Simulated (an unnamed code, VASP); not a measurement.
## FeSi2 (Linzhiite): VASP beside the unnamed code

```xyz
3
Lattice="2.7366 0.0000 0.0000 0.0000 2.7366 0.0000 0.0000 0.0000 5.2286" Properties=species:S:1:pos:R:3 pbc="T T T"
Fe    0.0000    0.0000    0.0000
Si    1.3683    1.3683    3.8169
Si    1.3683    1.3683    1.4117
```

Change from the starting cell: volume scaled by 1.06.

Alike in both runs: task single point; functional PBEsol; k mesh 10 × 10 × 5; occupations fermi-dirac, width 0.05 eV; collinear spin, ferromagnetic start.

|  | VASP | unnamed code |
| --- | --- | --- |
| version | VASP 6.6.1 | unnamed code |
| potentials or method | VASP PAW PBE potentials, release 64 (Fe, Si) | unnamed-code PAW |
| plane-wave cutoff (eV) | 520 | 420 |
| valence electrons in the cell | 16 | 24 |

The unnamed code gave:

```
gap on the k mesh at the Fermi level (eV)                     : none
pressure (GPa)                                                : -11.5
largest component of the traceless stress (GPa)               : 2.05
rms of the force components (eV/Å)                            : 0.009
net moment per atom (μB)                                      : 0.03
size of the moment on the site where the two differ most (μB) : 0.09
```

Question: What did VASP give for the same quantities?

Answer: gap on the k mesh at the Fermi level (eV): none; pressure (GPa): -11.2; largest component of the traceless stress (GPa): 2.00; rms of the force components (eV/Å): 0.002; net moment per atom (μB): 0.03; size of the moment on the site where the two differ most (μB): 0.09.

Site moments also hang on the region over which each program counts them. Atom by atom the forces differ by 0.007 eV/Å (rms over components). A gap of «none» marks a metal or a gap that the smearing closes. With one functional, cell and mesh, what is left measures potentials, basis and numerics. The two sets of potentials don't hold the same shells in valence.

Caveats: the PAW data sets were made with another functional, which shifts forces and pressure a little (VASP); the PAW data sets come from PBE, with cores solved anew for the run's functional, which leaves a small shift of forces and pressure (unnamed code); the starting moments weren't kept (unnamed code).

Cost of the runs:

- unnamed code: 7.2 s of wall time on 1 thread of an Intel Xeon at 2.3 GHz, started by `dft run input.yaml --threads 1 --pin off --max-ram 3584MiB --backend cpu --events-out ev --progress --plain --runs-dir out`.

Each time is that of a single run on a shared host, so it is rough. A time includes anything else that the run computed. The unnamed code was a development build. These times show the scale of the cost.
